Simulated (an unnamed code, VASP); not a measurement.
# CaCr: VASP beside the unnamed code

Aim: how closely do two programs agree when they are given the same cell, functional and k mesh? The cell is taken from a series of runs on this material, whose earlier steps may have relaxed, scaled, displaced or heated it; both programs get it as it stands.

Method: plane waves, with VASP 6.6.1 beside it; PBEsol, in the unnamed code.

## (1) Starting point

Symmetry: Fm-3m, No. 225, cubic system. Conventional cell: a = 5.529 Å, b = 5.529 Å, c = 5.529 Å, α = 90.00°, β = 90.00°, γ = 90.00°. Nearest to Cr lie 6 Ca at 2.76 Å. Ca has 6 Cr at 2.76 Å nearest. Farther neighbours are not listed.

## (2) the unnamed code: relaxation of cell and atoms, PBEsol

The unnamed code runs on its PAW soft_1 files.

The relaxed volume is the usual yardstick between codes: in a stiff, nearly cubic crystal its relative difference is about their pressure difference at one cell divided by the bulk modulus.

Contents of input.yaml:

```yaml
crystal:
  lattice:
    - [0.0, 2.7645, 2.7645]
    - [2.7645, 0.0, 2.7645]
    - [2.7645, 2.7645, 0.0]
  atoms:
    - { symbol: Cr, position: [0.5, 0.5, 0.5], spin: 3.0 }
    - { symbol: Ca, position: [0.0, 0.0, 0.0] }
magnetization:
  spin_polarized: true
kpoints:
  mp_grid: { grid: [8, 8, 8] }
scf:
  occupations: { method: fermi_dirac, width: 0.05 }
hamiltonian:
  xc: pbesol
  pseudopotentials: { kind: paw, paw: { folder: soft_1 }, xc_functional: pbe }
relax:
  f_tol: 0.015
  max_steps: 70
  cell: {}
output:
  forces: true
  stress: true
```

Command:

```console
$ dft run input.yaml --threads 4 --pin off --max-ram 8192MiB --backend cpu --events-out ev --progress --plain --runs-dir out
```

Numbers of over 12 decimals in the logs are rounded to 6 here.

Output:

```text
Engine: dft, aarch64-unknown-linux-gnu
Pseudopotentials: kind: paw
Pseudopotential: Cr, paw, valence charge 14, recommended cutoff 420 eV (normal), soft_1/Cr.paw
Pseudopotential: Ca, paw, valence charge 10, recommended cutoff 420 eV (normal), soft_1/Ca.paw
Functional definition: PBEsol
  exchange = pbesol_x
  correlation = pbesol_c
Crystal: 2 atoms, lattice volume = 42.255 Å³
Basis set: ecut = 420 eV, 869 PW (Γ), exchange–correlation on 54×54×54 points (8 copies of the dense FFT grid, shifted against one another)
Bands: 18, of which v1, the nominal top of the filled ones, is band 12 counted from 1 (11 counted from 0)
Symmetry: 48 space group operations
Space group: Fm-3m (ITA 225), of the structure as read, at distance tolerance 3.5e-5 Å
Magnetic group: BNS 225.116 (UNI 1618), of the structure as read, at distance tolerance 3.5e-5 Å
k-points: 29 of 512
Non-local potential: Cr, projectors of the file, l = 0: 3, l = 1: 2, l = 2: 3, l = 3: 1
Non-local potential: Ca, projectors of the file, l = 0: 3, l = 1: 2, l = 2: 2
PAW form: soft (Blöchl's): semilocal exchange-correlation on the pseudo side does not see the compensation charge
PAW frozen core: Cr, regenerated for the run's functional, and the local potential with it (the file was generated under x = pbe(κ = 0.804, μ = 0.219515), c = pbe(β = 0.066725))
PAW frozen core: Ca, regenerated for the run's functional, and the local potential with it (the file was generated under x = pbe(κ = 0.804, μ = 0.219515), c = pbe(β = 0.066725))
PAW one-centre angular grid: Cr, 590 points (default); XC on 64 Gauss nodes
PAW one-centre angular grid: Ca, 110 points (default); XC on 64 Gauss nodes
Initial density: superposition of atomic densities (chi_scale 0.1, normalization cell)
Starting moments: Σ|m| = 3 μB on 1 of 2 sites
Initial wavefunctions: pseudopotential atomic-orbital guess
Functional: x = pbesol(κ = 0.804, μ = 0.123457), c = pbesol(β = 0.046)
SCF iter   1: F=—  HF=-5140.172068 eV  |F-HF|=—  |Δ(HF+E_count)|=         —  Δρ=5.74e-2 (↑4.43e-2 ↓5.74e-2)  dr2=5.19e0  dr2_m=8.31e-2  M=3.634 μB ∫|m|=3.645 μB  β_m=0.30  ethr=3.10e-3  ⟨swp⟩=5.9  Hψ=5566  notcnv=0
Mixer restart at iter 1: flushing history
preconditioner: auto → Kerker (q_TF=auto, 2.483 Å⁻¹)  [metal: Δε(μ)=0.035 eV  Ē_g=3.740 eV  σ=0.050 eV  W_gap=0.17  n_scr=14 (ndim 8)  ℏωp=16.2 eV  f_vac=0.000  D(μ)=3.17/eV (n_scr^D=26)]
spin=Collinear: Kerker preconditioning applied to the charge; magnetization (m = ρ↑ − ρ↓) channel mixes plain (no charge-response kernel on spin).
SCF iter   2: F=—  HF=-5139.781660 eV  |F-HF|=—  |Δ(HF+E_count)|=   3.90e-1  Δρ=3.91e-2 (↑1.50e-2 ↓3.91e-2)  dr2=8.49e-1  dr2_m=2.29e-1  M=3.790 μB ∫|m|=3.807 μB  β_m=0.39  ethr=3.10e-3  ⟨swp⟩=2.4  Hψ=2483  notcnv=0  defer=15
SCF iter   3: F=—  HF=-5139.739186 eV  |F-HF|=—  |Δ(HF+E_count)|=   4.25e-2  Δρ=2.68e-2 (↑2.68e-2 ↓2.36e-2)  dr2=6.37e-2  dr2_m=2.28e-1  M=3.940 μB ∫|m|=3.976 μB  β_m=0.44  ethr=3.10e-3  ⟨swp⟩=2.1  Hψ=1611  notcnv=0  defer=15
SCF iter   4: F=—  HF=-5140.008630 eV  |F-HF|=—  |Δ(HF+E_count)|=         —  Δρ=2.29e-2 (↑2.29e-2 ↓1.32e-2)  dr2=3.33e-2  dr2_m=1.22e-1  M=4.061 μB ∫|m|=4.173 μB  β_m=0.69  ethr=2.66e-4  ⟨swp⟩=2.0  Hψ=1877  notcnv=0  defer=15
Mixer restart at iter 4: flushing history
SCF iter   5: F=—  HF=-5140.017442 eV  |F-HF|=—  |Δ(HF+E_count)|=   8.81e-3  Δρ=4.73e-3 (↑2.65e-3 ↓4.73e-3)  dr2=2.34e-3  dr2_m=4.97e-3  M=4.041 μB ∫|m|=4.172 μB  β_m=0.74  ethr=1.39e-4  ⟨swp⟩=2.4  Hψ=2145  notcnv=0  defer=15
SCF iter   6: F=—  HF=-5140.018372 eV  |F-HF|=—  |Δ(HF+E_count)|=   9.30e-4  Δρ=5.90e-3 (↑5.90e-3 ↓1.06e-3)  dr2=1.05e-2  dr2_m=4.22e-3  M=4.051 μB ∫|m|=4.201 μB  β_m=0.74  ethr=9.74e-6  ⟨swp⟩=2.0  Hψ=2276  notcnv=0  defer=19
SCF iter   7: F=—  HF=-5140.018126 eV  |F-HF|=—  |Δ(HF+E_count)|=   2.47e-4  Δρ=6.75e-4 (↑6.75e-4 ↓2.92e-4)  dr2=3.50e-4  dr2_m=4.22e-5  M=4.043 μB ∫|m|=4.198 μB  β_m=0.87  ethr=9.74e-6  ⟨swp⟩=2.0  Hψ=2101  notcnv=0  defer=19
SCF iter   8: F=—  HF=-5140.018168 eV  |F-HF|=—  |Δ(HF+E_count)|=   4.18e-5  Δρ=1.55e-4 (↑1.55e-4 ↓9.12e-5)  dr2=1.87e-5  dr2_m=1.44e-6  M=4.041 μB ∫|m|=4.199 μB  β_m=0.94  ethr=1.46e-6  ⟨swp⟩=2.0  Hψ=1316  notcnv=0  defer=19
SCF iter   9: F=—  HF=-5140.018171 eV  |F-HF|=—  |Δ(HF+E_count)|=   3.77e-6  Δρ=2.70e-5 (↑1.99e-5 ↓2.70e-5)  dr2=8.52e-7  dr2_m=6.52e-8  M=4.041 μB ∫|m|=4.199 μB  β_m=0.97  ethr=7.78e-8  ⟨swp⟩=2.0  Hψ=1263  notcnv=0  defer=19
SCF iter  10: F=—  HF=-5140.018171 eV  |F-HF|=—  |Δ(HF+E_count)|=   4.89e-9  Δρ=4.75e-6 (↑4.75e-6 ↓3.86e-6)  dr2=4.17e-8  dr2_m=9.73e-10  M=4.041 μB ∫|m|=4.199 μB  β_m=0.98  ethr=3.55e-9  ⟨swp⟩=2.1  Hψ=1228  notcnv=0  defer=19
SCF iter  11: F=-5140.018171 eV  HF=-5140.018171 eV  |F-HF|=1.75e-10  |Δ(HF+E_count)|=   4.69e-9  Δρ=1.18e-6 (↑1.18e-6 ↓5.96e-7)  dr2=6.42e-10  dr2_m=1.80e-10  M=4.041 μB ∫|m|=4.199 μB  ethr=1.74e-10  ⟨swp⟩=1.9  Hψ=2878  notcnv=0
[...]
Basis set: ecut = 420 eV, 1139 PW (Γ), exchange–correlation on 60×60×60 points (8 copies of the dense FFT grid, shifted against one another)
iter 1 solved again at ethr=6.33e-6 eV; its pass at ethr=3.10e-3 eV (dr2=1.52e-3 eV) is discarded
SCF iter   1: F=—  HF=-5140.399349 eV  |F-HF|=—  |Δ(HF+E_count)|=         —  Δρ=1.63e-3 (↑1.63e-3 ↓5.43e-4)  dr2=1.56e-3  dr2_m=5.44e-4  M=4.505 μB ∫|m|=4.596 μB  β_m=0.65  ethr=6.33e-6  ⟨swp⟩=1.0  Hψ=5772  notcnv=0
preconditioner: auto → none  [metal: Δε(μ)=0.031 eV  Ē_g=3.830 eV  σ=0.050 eV  W_gap=0.15  n_scr=0 (ndim 8)  ℏωp=13.9 eV  f_vac=0.000  D(μ)=1.80/eV (n_scr^D=14)]
SCF iter   2: F=—  HF=-5140.398811 eV  |F-HF|=—  |Δ(HF+E_count)|=   5.38e-4  Δρ=1.58e-3 (↑1.58e-3 ↓3.36e-4)  dr2=1.69e-3  dr2_m=2.33e-4  M=4.494 μB ∫|m|=4.585 μB  β_m=0.32  ethr=6.33e-6  ⟨swp⟩=2.1  Hψ=2086  notcnv=0
SCF iter   3: F=—  HF=-5140.398868 eV  |F-HF|=—  |Δ(HF+E_count)|=   5.63e-5  Δρ=2.63e-4 (↑1.57e-4 ↓2.63e-4)  dr2=1.53e-5  dr2_m=1.95e-5  M=4.500 μB ∫|m|=4.590 μB  β_m=0.52  ethr=6.33e-6  ⟨swp⟩=2.0  Hψ=1689  notcnv=0
SCF iter   4: F=—  HF=-5140.398933 eV  |F-HF|=—  |Δ(HF+E_count)|=   6.51e-5  Δρ=8.06e-5 (↑8.06e-5 ↓5.68e-5)  dr2=8.05e-6  dr2_m=1.24e-6  M=4.501 μB ∫|m|=4.589 μB  β_m=0.76  ethr=6.37e-8  ⟨swp⟩=2.0  Hψ=1755  notcnv=0
SCF iter   5: F=—  HF=-5140.398982 eV  |F-HF|=—  |Δ(HF+E_count)|=   4.98e-5  Δρ=3.30e-5 (↑3.30e-5 ↓2.39e-5)  dr2=4.92e-7  dr2_m=2.90e-7  M=4.503 μB ∫|m|=4.590 μB  β_m=0.76  ethr=3.36e-8  ⟨swp⟩=2.5  Hψ=1664  notcnv=0
SCF iter   6: F=—  HF=-5140.398987 eV  |F-HF|=—  |Δ(HF+E_count)|=   5.08e-6  Δρ=1.93e-5 (↑1.93e-5 ↓8.22e-6)  dr2=1.86e-7  dr2_m=7.61e-8  M=4.504 μB ∫|m|=4.590 μB  β_m=0.84  ethr=2.05e-9  ⟨swp⟩=2.0  Hψ=1708  notcnv=0
SCF iter   7: F=-5140.398987 eV  HF=-5140.398988 eV  |F-HF|=6.03e-8  |Δ(HF+E_count)|=   5.65e-8  Δρ=8.67e-6 (↑8.67e-6 ↓3.20e-6)  dr2=8.32e-8  dr2_m=8.38e-9  M=4.505 μB ∫|m|=4.590 μB  ethr=7.76e-10  ⟨swp⟩=2.0  Hψ=3126  notcnv=0
SCF 7 converged in 7 iterations: F = -5140.398987 eV  dr2 = 8.32e-8
relax step   7: F+E_penalty+E_count = -5140.39898749 eV  Δ(F+E_penalty+E_count) = -1.441e-3 eV  max|allowed force component| = 3.349e-29 eV/Å  Δτ_max = 0.0000 Å  P = +0.078 GPa  Ω = 56.850 Å³  energy of the carried Pulay correction = -4.701e-5 eV  (7 SCF iters, dr2 threshold 2.00e-7 eV, accepted)
[...]
relax step   8: F+E_penalty+E_count = -5140.39903149 eV  Δ(F+E_penalty+E_count) = -4.400e-5 eV  max|allowed force component| = 1.862e-28 eV/Å  Δτ_max = 0.0000 Å  P = +0.009 GPa  Ω = 57.052 Å³  energy of the carried Pulay correction = -5.870e-5 eV  (7 SCF iters, dr2 threshold 1.54e-8 eV, accepted)
[...]
relax step   9: F+E_penalty+E_count = -5140.39908034 eV  Δ(F+E_penalty+E_count) = -4.885e-5 eV  max|allowed force component| = 3.037e-28 eV/Å  Δτ_max = 0.0000 Å  P = +0.007 GPa  Ω = 57.052 Å³  stress off target by 6.97e-3 GPa  SCF on the basis re-selected at this cell (its energy is not comparable with the rows above)  (8 SCF iters)
basis re-selected at this cell: Δ(F+E_penalty+E_count) = -4.885e-5 eV, ΔP = -0.002 GPa vs the last step (what re-selecting the basis moved, of the pressure what is left beyond the Pulay correction that the steps carried, after the strain that the cell walked since its last selection, with what the two solves' SCF thresholds leave and, on support functions, any second-order correction that the steps lacked; it is no m [...]
SCF converged after 8 iterations
Magnetization: 4.5130 μB (14.2565 up, 9.7435 down)
Absolute magnetization: 4.5972 μB (∫|ρ↑−ρ↓|, with the PAW one-centre terms)
Spin contamination: 0.1473 ħ² per cell (⟨S²⟩ above its minimum at these occupations)
Per-site moments (μB) at R_I (Å): [(4.088205, 1.260389), (0.076280, 1.260389)]
Free energy (F): -5140.399080 eV
Harris-Foulkes:  -5140.399080 eV  (|F-HF|=3.64e-12)
Internal energy: -5140.384105 eV  (E = F + TS)
E sigma→0 (E₀):  -5140.391593 eV
Entropy (-TS):   -0.014976 eV (-7.488 meV/atom)
Fermi energy:    6.969009 eV
--- Per-component energies (eV) ---
  E_band       = -448.032914
  E_kinetic    = 554.044738
  E_local      = -2710.324718  (includes V_loc(G=0)·N_el)
  E_nonlocal   = 145.645537
  E_hartree    = 1108.376635
  E_xc         = -236.820220
  E_vxc        = -298.610742  (∫ρ·V_xc dr)
  E_paw        = -2043.164796  (= ΣΔE_a)
  E_vpaw       = -355.541982  (= ΣTr[D̂ρ^β])
  E_aug_tail   = 0.000884  (compensation charges beyond the density's cutoff)
  E_ewald      = -1958.420958
  E_core_change = 0.278794  (= ΣΔE_core)
  E_smearing   = -0.014976  (= −TS)
  E_closure    = 0.000000  (closes the sum)
  Σ components = -5140.399080   (vs F -5140.399080, Δ=0.00e0)
--- Forces (eV/Å), atoms counted from 1 ---
  atom   1  Cr     0.00000000     0.00000000    -0.00000000
  atom   2  Ca    -0.00000000     0.00000000     0.00000000
  max |Σ_I F_I| component: 6.04e-28 eV/Å
--- Stress (GPa, compression-positive) ---
        0.006970       0.000000       0.000000
        0.000000       0.006970       0.000000
        0.000000       0.000000       0.006970
  P = ⅓ Tr σ = 0.0070 GPa (0.070 kbar)
--- Relaxed structure (7 steps of the walk, 7 accepted, 2 SCFs on fresh bases) ---
  F+E_penalty+E_count = -5140.39908034 eV   max|allowed force component| = 3.037e-28 eV/Å   (the final SCF, on the basis selected at the relaxed cell)
  cell:  # Å, volume = 57.0521 Å³
    - [0, 3.055488, 3.055488]
    - [3.055488, 0, 3.055488]
    - [3.055488, 3.055488, 0]
  atoms:
    - { symbol: Cr, position: [0.500000, 0.500000, 0.500000] }
    - { symbol: Ca, position: [0, 0, 0] }
```

The job ended after 8.5 s (4 threads of Arm Neoverse V1, shared host; peak memory 0.36 GiB).

(Continued in part 2 of 2.)

[Lines on the potential files, build, host, timing and source positions are cut from VASP's logs without a mark.]

[Logs are printed without paths, hosts, clocks, repeated set-up lines and the standing remarks that a program may print on its own settings, such as how far it seeks lower states.]

[Hosts, paths, dates, database ids (printed as entryN), source tags and the programs' standing remarks are cut or masked in the printed files.]

[VASP runs that did not converge can be left out without a line of their own.]
